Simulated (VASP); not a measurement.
Data:

```
BN
1.0
    2.48990     0.00000     0.00000
   -1.24495     2.15632     0.00000
    0.00000     0.00000     7.02927
B N
2 2
Direct
  0.66667   0.33333   0.75000
  0.33333   0.66667   0.25000
  0.00000   0.00000   0.75000
  0.00000   0.00000   0.25000
```

These are LDA (Ceperley-Alder, Perdew-Zunger), VASP's LDA PAW potentials (set 64) (plane waves; VASP 6.6.1) values and carry that method's errors. Settings: 520 eV cut-off, 10×10×3 Γ-centred mesh, Gaussian smearing of 0.010 eV, potentials B N.

Q: Give the electronic dielectric tensor ε∞ (DFPT, local fields included).

A: 
```
4.69  0.00  0.00
0.00  4.69  0.00
0.00  0.00  2.38
```

Q: Give the Born effective charges.

A: 
```
atom   Z*xx   Z*yy   Z*zz   mean
----  -----  -----  -----  -----
B1     2.69   2.69   0.59   1.99
B2     2.69   2.69   0.59   1.99
N3    -2.69  -2.69  -0.59  -1.99
N4    -2.69  -2.69  -0.59  -1.99
```

Q: Which frequencies do the optical Γ-point modes have (no LO-TO splitting)?

A: 42i (×2), 98, 779, 815, 1380 (×4) cm⁻¹. The imaginary modes mark an instability.

The structure comes from a computed database's layered BN entry (P6_3/mmc) with N above N and B above ring centres, not the B-above-N stacking of ordinary h-BN; how it stands against other phases isn't given here. It was relaxed first, which changed the volume by -6 %.
